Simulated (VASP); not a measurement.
Level of theory: PBE GGA, VASP's PBE PAW potentials (set 64) (plane waves; VASP).

The input files of a VASP run:

File POSCAR:
```
Co16Si
1
    4.9845328856     0.0000000000     0.0000000000
    2.4922664428     4.3167325746     0.0000000000
    0.0000000000     0.0000000000    19.8989827693
Co Si
16 1
Direct
  0.8333516453   0.3331179199   0.3489324005
  0.3335294347   0.3331179199   0.3489324005
  0.8332106183   0.8335777635   0.3490942111
  0.3332336132   0.8335317736   0.3491111455
  0.0000627161   0.9997695313   0.4479693136
  0.5001677525   0.9997695313   0.4479693136
  0.9997881194   0.5004237612   0.4483234365
  0.4998929640   0.5002140720   0.4481659924
  0.8336235401   0.3339780068   0.5518543397
  0.3323974530   0.3339780068   0.5518543397
  0.8339675027   0.8320639947   0.5511292984
  0.3333826924   0.8332336151   0.5520229607
  0.9904135969   0.0011190598   0.6501845265
  0.5084673433   0.0011190598   0.6501845265
  0.0006267568   0.4987464863   0.6516521356
  0.5005385832   0.4989228336   0.6516006218
  0.2500096679   0.9999806643   0.7412580377
```

**INCAR**
```
SYSTEM = Co16Si
PREC = Normal
ENCUT = 400
EDIFF = 1E-6
NELM = 100
ALGO = Normal
LREAL = .FALSE.
LASPH = .TRUE.
ISMEAR = 1
SIGMA = 0.1
GGA = PE
LMAXMIX = 4
ISPIN = 2
MAGMOM = 1.8 1.8 1.8 1.8 1.8 1.8 1.8 1.8 1.8 1.8 1.8 1.8 1.8 1.8 1.8 1.8 0.0
LORBIT = 11
LWAVE = .FALSE.
LCHARG = .FALSE.
NELMIN = 4
LDIPOL = .TRUE.
IDIPOL = 3
DIPOL = 0.5 0.5 0.5
LVHAR = .TRUE.
```

File KPOINTS:
```
Automatic mesh
0
Gamma
6 6 1
0 0 0
```

POTCAR, in this order: Co Si (PBE.64 set). Program: vasp_std. Read from the step before: WAVECAR.

Output of the run:

**OUTCAR**
```
 ion  position               nearest neighbor table
   1  0.833  0.333  0.349-   5 2.44   8 2.44   7 2.45   3 2.49   4 2.49   2 2.49   2 2.49   4 2.49
                             3 2.49
   2  0.334  0.333  0.349-   6 2.44   8 2.44   7 2.45   3 2.49   4 2.49   1 2.49   1 2.49   4 2.49
                             3 2.49
   3  0.833  0.834  0.349-   6 2.44   5 2.44   7 2.44   1 2.49   2 2.49   4 2.49   4 2.49   2 2.49
                             1 2.49
   4  0.333  0.834  0.349-   5 2.44   6 2.44   8 2.44   2 2.49   1 2.49   3 2.49   3 2.49   1 2.49
                             2 2.49
   5  0.000  1.000  0.448-   3 2.44   4 2.44   1 2.44   7 2.49   8 2.49   6 2.49   6 2.49   8 2.49
                             7 2.49  11 2.51   9 2.52  12 2.52
   6  0.500  1.000  0.448-   3 2.44   4 2.44   2 2.44   7 2.49   8 2.49   5 2.49   5 2.49   8 2.49
                             7 2.49  11 2.51  10 2.52  12 2.52
   7  1.000  0.500  0.448-   3 2.44   2 2.45   1 2.45   5 2.49   6 2.49   8 2.49   8 2.49   6 2.49
                             5 2.49  11 2.50  10 2.51   9 2.51
   8  0.500  0.500  0.448-   4 2.44   1 2.44   2 2.44   6 2.49   5 2.49   7 2.49   7 2.49   5 2.49
                             6 2.49   9 2.52  10 2.52  12 2.52
   9  0.834  0.334  0.552-  13 2.43  15 2.45  16 2.45  11 2.48  10 2.49  12 2.49  12 2.49  10 2.50
                            11 2.50   7 2.51   8 2.52   5 2.52
  10  0.332  0.334  0.552-  14 2.43  15 2.45  16 2.45  11 2.48   9 2.49  12 2.49  12 2.49   9 2.50
                            11 2.50   7 2.51   8 2.52   6 2.52
  11  0.834  0.832  0.551-  14 2.42  13 2.42  15 2.46  10 2.48   9 2.48  12 2.49  12 2.49   7 2.50
                             9 2.50  10 2.50   6 2.51   5 2.51
  12  0.333  0.833  0.552-  13 2.45  14 2.45  16 2.45  10 2.49   9 2.49  11 2.49  11 2.49  10 2.49
                             9 2.49   8 2.52   5 2.52   6 2.52
...
```

**OSZICAR**
```
       N       E                     dE             d eps       ncg     rms          rms(c)
DAV:   1    -0.112406173261E+03   -0.11241E+03   -0.17022E-02  9360   0.151E+00    0.102E+00
DAV:   2    -0.114371584986E+03   -0.19654E+01   -0.38105E+00  7598   0.269E+01    0.185E+01
DAV:   3    -0.112387626846E+03    0.19840E+01   -0.39224E+00  7148   0.228E+01    0.109E+00
DAV:   4    -0.112399526996E+03   -0.11900E-01   -0.33584E-02  7048   0.224E+00    0.762E-01
DAV:   5    -0.112398915964E+03    0.61103E-03   -0.13442E-02  5832   0.170E+00    0.495E-01
DAV:   6    -0.112398853098E+03    0.62866E-04   -0.45867E-03  5754   0.111E+00    0.379E-01
DAV:   7    -0.112398389628E+03    0.46347E-03   -0.12438E-03  5712   0.514E-01    0.115E-01
DAV:   8    -0.112398449541E+03   -0.59912E-04   -0.33055E-04  5892   0.290E-01    0.139E-01
DAV:   9    -0.112398400064E+03    0.49476E-04   -0.15773E-04  5738   0.194E-01    0.337E-02
DAV:  10    -0.112398430860E+03   -0.30796E-04   -0.39409E-05  6556   0.726E-02    0.467E-02
DAV:  11    -0.112398449685E+03   -0.18825E-04   -0.18138E-05  5728   0.607E-02    0.335E-02
DAV:  12    -0.112398467137E+03   -0.17452E-04   -0.11949E-05  6232   0.504E-02    0.394E-02
DAV:  13    -0.112398462690E+03    0.44474E-05   -0.11146E-05  6074   0.572E-02    0.235E-02
DAV:  14    -0.112398446956E+03    0.15734E-04   -0.52654E-06  5308   0.312E-02    0.173E-02
DAV:  15    -0.112398442927E+03    0.40288E-05   -0.27183E-06  3732   0.273E-02    0.985E-03
DAV:  16    -0.112398440269E+03    0.26582E-05   -0.14094E-06  3206   0.125E-02    0.523E-03
DAV:  17    -0.112398440798E+03   -0.52903E-06   -0.72214E-07  3044   0.104E-02
   1 F= -.11239844E+03 E0= -.11239843E+03  d E =-.272305E-04  mag=    26.3229
```

**OUTCAR**
```
------------------------ aborting loop because EDIFF is reached ----------------------------------------
  FORCE on cell =-STRESS in cart. coord.  units (eV):
  Direction    XX          YY          ZZ          XY          YZ          ZX
  --------------------------------------------------------------------------------------
  Total       -4.4342490     -6.9861604     -3.3097682      0.0000000     -0.1012005      0.0000000
  in kB      -16.5928189    -26.1419901    -12.3850475      0.0000000     -0.3786892      0.0000000
  external PRESSURE =     -18.3732855 kB  Pullay stress =       0.0000000 kB
  volume of cell :      428.16
      direct lattice vectors                 reciprocal lattice vectors
     4.984532886  0.000000000  0.000000000     0.200620604 -0.115828347  0.000000000
     2.492266443  4.316732575  0.000000000     0.000000000  0.231656695  0.000000000
     0.000000000  0.000000000 19.898982769     0.000000000  0.000000000  0.050253825
 POSITION                                       TOTAL-FORCE (eV/Angst)
 -----------------------------------------------------------------------------------
      4.98409      1.43798      6.94340         0.001599      0.002691      0.148845
      2.49271      1.43798      6.94340        -0.001599      0.002691      0.148845
      6.23066      3.59833      6.94662        -0.000000     -0.004535      0.168142
      3.73840      3.59813      6.94696        -0.000000      0.003884      0.159720
      2.49200      4.31574      8.91413         0.005782      0.020461     -0.172395
      4.98479      4.31574      8.91413        -0.005782      0.020461     -0.172395
      6.23067      2.16020      8.92118        -0.000000     -0.016041     -0.154701
      3.73840      2.15929      8.91805        -0.000000     -0.012110     -0.120702
      4.98759      1.44169     10.98134         0.019807      0.053530      0.121829
      2.48921      1.44169     10.98134        -0.019807      0.053530      0.121829
      6.23066      3.59180     10.96691        -0.000000     -0.117065     -0.130065
      3.73840      3.59685     10.98470        -0.000000     -0.002530      0.161361
      4.93954      0.00483     12.93801        -0.109372      0.050036      0.012296
      2.53726      0.00483     12.93801         0.109372      0.050036      0.012296
      1.24613      2.15296     12.96721        -0.000000     -0.209844      0.077241
      3.73840      2.15372     12.96619         0.000000      0.129991      0.094408
      3.73840      4.31665     14.75028        -0.000000     -0.025185     -0.476554
 -----------------------------------------------------------------------------------
    total drift:                               -0.000505     -0.000464     -0.001662
  FREE ENERGIE OF THE ION-ELECTRON SYSTEM (eV)
  ---------------------------------------------------
  free  energy   TOTEN  =      -112.3984407981 eV

  energy  without entropy=     -112.3984135676  energy(sigma->0) =     -112.39843172

 total charge

# of ion       s       p       d       tot
------------------------------------------
    1        0.486   0.409   7.229   8.124
    2        0.486   0.409   7.229   8.124
    3        0.487   0.411   7.230   8.128
    4        0.485   0.412   7.231   8.128
    5        0.488   0.524   7.257   8.269
    6        0.488   0.524   7.257   8.269
    7        0.488   0.525   7.254   8.267
    8        0.488   0.523   7.253   8.265
    9        0.488   0.520   7.258   8.266
   10        0.488   0.520   7.258   8.266
   11        0.496   0.523   7.256   8.275
   12        0.485   0.521   7.250   8.255
   13        0.510   0.518   7.310   8.338
   14        0.510   0.518   7.310   8.338
   15        0.471   0.431   7.223   8.126
   16        0.472   0.433   7.224   8.128
   17        0.886   0.699   0.000   1.585
--------------------------------------------------
tot          8.703   8.417 116.029 133.149

 magnetization (x)

# of ion       s       p       d       tot
------------------------------------------
    1       -0.008  -0.034   1.814   1.772
    2       -0.008  -0.034   1.814   1.772
    3       -0.008  -0.036   1.815   1.772
    4       -0.010  -0.034   1.810   1.767
    5       -0.013  -0.048   1.769   1.708
    6       -0.013  -0.048   1.769   1.708
    7       -0.013  -0.047   1.769   1.708
    8       -0.012  -0.047   1.768   1.709
    9       -0.012  -0.046   1.741   1.682
   10       -0.012  -0.046   1.741   1.682
   11       -0.008  -0.049   1.754   1.697
   12       -0.013  -0.045   1.761   1.703
   13       -0.007  -0.043   1.359   1.308
   14       -0.007  -0.043   1.359   1.308
   15       -0.004  -0.028   1.760   1.728
   16       -0.003  -0.027   1.775   1.745
   17       -0.001  -0.093   0.000  -0.094
--------------------------------------------------
tot         -0.152  -0.747  27.576  26.676
```
(Selected blocks of OUTCAR.)

This is a single-point run: its electronic loop converged and the atoms were not moved. The geometry is not relaxed, with a force of 0.48 eV/Å left on Si.

The cell is a thin slab with vacuum, built from Co (hcp): (001) face, Si adsorbed at a bridge site.
